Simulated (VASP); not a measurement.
Computed with PBE GGA, VASP's PBE PAW potentials (set 64) (plane waves; VASP).

VASP input:

File POSCAR:
```
MnSb
1.0
  1.8740623926  -3.2459714022   0.0000000000
  1.8740623926   3.2459714022   0.0000000000
  0.0000000000   0.0000000000   5.1243505067
Mn Sb
2 2
Cart
  1.8740623926   3.2459714022   2.5621752533
  1.8740623926   3.2459714022   0.0000000000
  1.8740623926   1.0819926314   1.2810876267
  1.8740623926  -1.0819926314   3.8432628800
```

### INCAR
```
SYSTEM = MnSb
PREC = Accurate
ENCUT = 500
EDIFF = 1E-6
NELM = 100
ALGO = Normal
LREAL = .FALSE.
LASPH = .TRUE.
ISMEAR = 1
SIGMA = 0.1
GGA = PE
LMAXMIX = 4
ISPIN = 2
MAGMOM = 3.2 3.2 -0.1 -0.1
LORBIT = 10
LWAVE = .FALSE.
LCHARG = .FALSE.
IBRION = 2
ISIF = 3
NSW = 40
EDIFFG = -0.02
PSTRESS = 300
```

**KPOINTS**
```
Automatic mesh
0
Gamma
9 9 6
0 0 0
```

POTCAR, in this order: Mn_pv Sb (PBE.64 set). Program: vasp_std.

Unless said otherwise, spin-orbit coupling is left out, though it shifts the bands of the heavy elements here.

Task: Predict the energy per atom (σ→0), cell moment, volume per atom, band gap (on the k-mesh).

Result: 
```json
{
 "energy per atom (σ→0)": "-6.257 eV/atom",
 "cell_moment": "3.76 μB",
 "band gap (on the k-mesh)": "none (metal, semimetal or under 0.01 eV)",
 "volume_per_atom": "15.54 Å³/atom"
}
```

OSZICAR:
```
...
DAV:   3    -0.250298698901E+02    0.98554E-02   -0.30858E-02  5082   0.206E+00    0.146E-01
DAV:   4    -0.250298171371E+02    0.52753E-04   -0.13156E-03  4905   0.180E-01    0.101E-01
DAV:   5    -0.250297939234E+02    0.23214E-04   -0.25224E-04  5307   0.147E-01    0.562E-02
DAV:   6    -0.250298027550E+02   -0.88316E-05   -0.14178E-05  5428   0.313E-02    0.419E-02
DAV:   7    -0.250298186757E+02   -0.15921E-04   -0.67572E-05  5351   0.667E-02    0.160E-02
DAV:   8    -0.250298202193E+02   -0.15437E-05   -0.68686E-06  4525   0.173E-02    0.125E-02
DAV:   9    -0.250298209171E+02   -0.69773E-06   -0.19328E-06  3747   0.123E-02
   2 F= -.13393918E+02 E0= -.13392777E+02  d E =-.110551E-03  mag=     3.7616
```

The compound is MnSb in the NiAs type structure. This run relaxes it under an external pressure of 30 GPa. Symmetry was kept, so distortions that lower it aren't found.
